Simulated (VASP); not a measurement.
# Ba2SeO (R-3m) in VASP: single point with PBE

Aim: the single point of Ba2SeO with PBE.

All numbers are computed with VASP 6.6.1; they aren't measurements. Logs are shortened: lines on timing, memory, paths and dates and some standing lists are left out, and cuts for length are marked.

### 1 The cell of the first run

It takes space group R-3m (No. 166, trigonal). The conventional cell has a = 4.271 Å, b = 4.271 Å, c = 21.310 Å, α = 90.00°, β = 90.00°, γ = 120.00°. Within 3.8 Å of O (site symmetry -3m) lie 6 Ba at 2.88 Å. Within 4.2 Å of Se (site symmetry -3m) lie 6 Ba at 3.22 Å. Ba (site symmetry 3m) has 3 O at 2.88 Å and 3 Se at 3.22 Å within 3.8 Å.

### 2 Single point, PBE

Input file INCAR:

```
PREC     = Accurate       # precision mode
ENCUT    = 520            # plane-wave cutoff, eV
EDIFF    = 1E-6           # SCF threshold, eV
ISMEAR   = 0              # smearing method
SIGMA    = 0.01           # smearing width, eV
LREAL    = False          # projectors in reciprocal space
LASPH    = True           # aspherical terms in the spheres
NELM     = 100            # most SCF steps
ALGO     = Normal         # electronic algorithm
ISIF     = 2              # what is computed and relaxed
LWAVE    = False          # write WAVECAR
LCHARG   = True           # write CHGCAR
GGA      = PE             # functional
LELF     = True           # ELF
LVHAR    = True         
NBANDS   = 24             # bands
```

Input file KPOINTS:

```
Automatic mesh
0
Gamma
  4 4 4
```

Input file POSCAR:

```
Ba2SeO
1.0
    2.1352816666      1.2328054450      7.1032797556
   -2.1352816666      1.2328054450      7.1032797556
    0.0000000000     -2.4656108900      7.1032797556
O Se Ba
1 1 2
Direct
    1.0000000000      0.0000000000      0.0000000000
    0.5000000000      0.5000000000      0.5000000000
    0.2637296068      0.2637296068      0.2637296068
    0.7362703932      0.7362703932      0.7362703932
```

Potentials or basis: VASP PAW PBE potentials, release 64 (O, Se, Ba_sv).

The run is started by

```console
$ cat potpaw_PBE.64/O/POTCAR potpaw_PBE.64/Se/POTCAR potpaw_PBE.64/Ba_sv/POTCAR > POTCAR
$ mpirun -np 1 vasp_std > vasp.out
```

OUTCAR:

```text
PREC = Accurate
   ENCUT = 520
   EDIFF = 1E-6
   ISMEAR = 0
   LREAL = False
   LASPH = True
   NELM = 100
   ISIF = 2
   GGA = PE

 ion  position               nearest neighbor table
   1  0.000  0.000  0.000-   4 2.88   3 2.88   4 2.88   4 2.88   3 2.88   3 2.88
   2  0.500  0.500  0.500-   3 3.22   4 3.22   3 3.22   3 3.22   4 3.22   4 3.22
   3  0.264  0.264  0.264-   1 2.88   1 2.88   1 2.88   2 3.22   2 3.22   2 3.22   4 3.86   4 3.86
                             4 3.86
   4  0.736  0.736  0.736-   1 2.88   1 2.88   1 2.88   2 3.22   2 3.22   2 3.22   3 3.86   3 3.86
                             3 3.86

  LATTYP: Found a trigonal (rhomboedric) cell.
 ALAT       =     7.5190305457
 COS(alpha) =     0.8387065840

  Lattice vectors:

 A1 = (   2.1352816666,   1.2328054450,   7.1032797556)
 A2 = (  -2.1352816666,   1.2328054450,   7.1032797556)
 A3 = (   0.0000000000,  -2.4656108900,   7.1032797556)

Analysis of symmetry for initial positions (statically):
=====================================================================
 Subroutine PRICEL returns:
 Original cell was already a primitive cell.

 Routine SETGRP: Setting up the symmetry group for a
 trigonal (rhombohedral) supercell.

 Subroutine GETGRP returns: Found 12 space group operations
 (whereof 12 operations were pure point group operations)
 out of a pool of 12 trial point group operations.

The static configuration has the point symmetry D_3d.

Analysis of symmetry for dynamics (positions and initial velocities):
=====================================================================
 Subroutine PRICEL returns:
 Original cell was already a primitive cell.

 Routine SETGRP: Setting up the symmetry group for a
 trigonal (rhombohedral) supercell.

 Subroutine GETGRP returns: Found 12 space group operations
 (whereof 12 operations were pure point group operations)
 out of a pool of 12 trial point group operations.

The dynamic configuration has the point symmetry D_3d.

 Subroutine INISYM returns: Found 12 space group operations
 (whereof 12 operations are pure point group operations),
 and found     1 'primitive' translations

----------------------------------------------------------------------------------------

                                     Primitive cell

  volume of cell :     112.1915

[... 78 lines left out ...]
   ENCUT  =  520.0 eV  38.22 Ry    6.18 a.u.  13.98 13.98 13.98*2*pi/ulx,y,z
   NELM   =    100;   NELMIN=  2; NELMDL= -5     # of ELM steps
   EDIFF  = 0.1E-05   stopping-criterion for ELM
   LREAL  =      F    real-space projection
   EDIFFG = 0.1E-04   stopping-criterion for IOM
   NSW    =      0    number of steps for IOM
   IBRION =     -1    ionic relax: 0-MD 1-quasi-New 2-CG
   NFREE  =      0    steps in history (QN), initial steepest desc. (CG)
   ISIF   =      2    stress and relaxation
   ISYM   =      2    0-nonsym 1-usesym 2-fastsym
   POTIM  = 0.5000    time-step for ionic-motion
   TEBEG  =    0.0;   TEEND  =   0.0 temperature during run
   PSTRESS=    0.0 pullay stress
   NELECT =      32.0000    total number of electrons
   NUPDOWN=      -1.0000    fix difference up-down
   EMIN   =  10.00;   EMAX   =-10.00  energy-range for DOS
   EFERMI =   0.00;   METHOD = LEGACY
   ISMEAR =     0;   SIGMA  =   0.01  broadening in eV -4-tet -1-fermi 0-gaus
   EFERMI_NEDOS =   21; number of points for ismear=-14 and -15
   IALGO  =     38    algorithm
   IMIX   =      4    mixing-type and parameters
     AMIX     =   0.40;   BMIX     =  1.00
     AMIX_MAG =   1.60;   BMIX_MAG =  1.00
  volume/ion in A,a.u.               =      28.05       189.28
  Fermi-wavevector in a.u.,A,eV,Ry     =   1.077635  2.036434 15.800396  1.161296
  Thomas-Fermi vector in A             =   2.213552
   LORBIT       =      0    0 simple, 1 ext, 2 COOP (PROOUT), +10 PAW based schemes
   GGA     = PE    functional components
   LHFCALC =     F    Hartree Fock is set to
   AEXX    =    0.0000 exact exchange contribution
   IVDW    =     0    specifies the selected vdW correction
   LEPSILON=     F    determine dielectric tensor
   LRPA    =     F    only Hartree local field effects (RPA)
 non-spin polarized calculation
 Gauss-broadening in eV      SIGMA  =   0.01
  energy-cutoff  :      520.00
  volume of cell :      112.19
 maximum number of plane-waves:      3034
   NGX = 27   NGY = 27   NGZ = 27

 number of electron      32.0000002 magnetization

 Free energy of the ion-electron system (eV)
  ---------------------------------------------------
  ext. energy  EPLUGINS =         0.00000000
  ---------------------------------------------------
  free energy    TOTEN  =       -20.81565578 eV

  energy without entropy =      -20.81565578  energy(sigma->0) =      -20.81565578

 E-fermi :   1.9758     XC(G=0):  -9.0237

 val. band max:        1.8734609291   @ k =   0.0000   0.0000   0.0000
 cond. band min:       3.5126772742   @ k =   0.5000   0.5000   0.0000
 fundamental gap:      1.6392163452
 Fermi energy:         1.9758405471

 k-point     1 :       0.0000    0.0000    0.0000
  band No.  band energies     occupation
      1     -24.7200      2.00000
      2     -24.5736      2.00000
      3     -13.6828      2.00000
      4     -10.6548      2.00000
      5      -9.6934      2.00000
      6      -9.6934      2.00000
[... 340 lines left out ...]
     23       6.8273      0.00000
     24       6.9391      0.00000

------------------------ aborting loop because EDIFF is reached ----------------------------------------

  FORCE on cell =-STRESS in cart. coord.  units (eV):
  Direction    XX          YY          ZZ          XY          YZ          ZX
  --------------------------------------------------------------------------------------
  -------------------------------------------------------------------------------------
  Total        1.0230512      1.0230512      1.0800497      0.0000000     -0.0000000      0.0000000
  in kB       14.6099271     14.6099271     15.4239079      0.0000000     -0.0000000      0.0000000
  external PRESSURE =      14.8812540 kB  Pullay stress =       0.0000000 kB

 VOLUME and BASIS-vectors are now :
 -----------------------------------------------------------------------------
  energy-cutoff  :      520.00
  volume of cell :      112.19
      direct lattice vectors                 reciprocal lattice vectors
     2.135281667  1.232805445  7.103279756     0.234161145  0.135193000  0.046926680
    -2.135281667  1.232805445  7.103279756    -0.234161145  0.135193000  0.046926680
     0.000000000 -2.465610890  7.103279756     0.000000000 -0.270386000  0.046926680

 POSITION                                       TOTAL-FORCE (eV/Angst)
 -----------------------------------------------------------------------------------
      0.00000      0.00000      0.00000         0.000000     -0.000000     -0.000000
      0.00000      0.00000     10.65492        -0.000000     -0.000000      0.000000
      0.00000      0.00000      5.62004         0.000000     -0.000000     -0.130083
      0.00000      0.00000     15.68980         0.000000      0.000000      0.130083
 -----------------------------------------------------------------------------------
    total drift:                                0.000000      0.000000      0.000000

  FREE ENERGIE OF THE ION-ELECTRON SYSTEM (eV)
  ---------------------------------------------------
  free  energy   TOTEN  =       -20.8156557795 eV

  energy  without entropy=      -20.8156557795  energy(sigma->0) =      -20.81565578
```

stdout:

```text
POSCAR found type information on POSCAR O SeBa
 POSCAR found :  3 types and       4 ions
 scaLAPACK will be used
 LDA part: xc-table for (Slater+PW92), standard interpolation
 POSCAR, INCAR and KPOINTS ok, starting setup
 FFT: planning ... GRIDC
 FFT: planning ... GRID_SOFT
 FFT: planning ... GRID
 WAVECAR not read
 entering main loop
```

It took 56 s on 1 thread of Intel Xeon 6975P-C (Granite Rapids), shared host; peak memory 0.41 GiB.

Results:

```
Free energy            : -20.8157 eV
Pressure               : 1.5 GPa
Largest force          : 0.130 eV/Å
Band gap on the k mesh : 1.64 eV, indirect (least direct gap 1.90 eV)
```

Forces on the atoms (eV/Å):
```
O    0.000  0.000  0.000
Se   0.000  0.000  0.000
Ba   0.000  0.000 -0.130
Ba   0.000  0.000  0.130
```

Levels at points of the mesh, in eV from the valence-band top:
```csv
k point,band 14,band 15,band 16,band 17,band 18,band 19
"(0.00, 0.00, 0.00)",-0.48,0.00,0.00,2.78,3.64,3.64
"(0.50, 0.00, 0.00)",-1.20,-1.00,-0.53,2.70,3.13,4.66
"(0.50, 0.50, 0.00)",-0.73,-0.54,-0.26,1.64,4.67,5.00
"(0.50, 0.50, 0.50)",-1.48,-0.28,-0.28,2.89,4.22,4.22
```

Caveat: the k points lie up to 0.43 Å⁻¹ apart; spin-orbit coupling is left out, which moves the levels of the heavy elements.
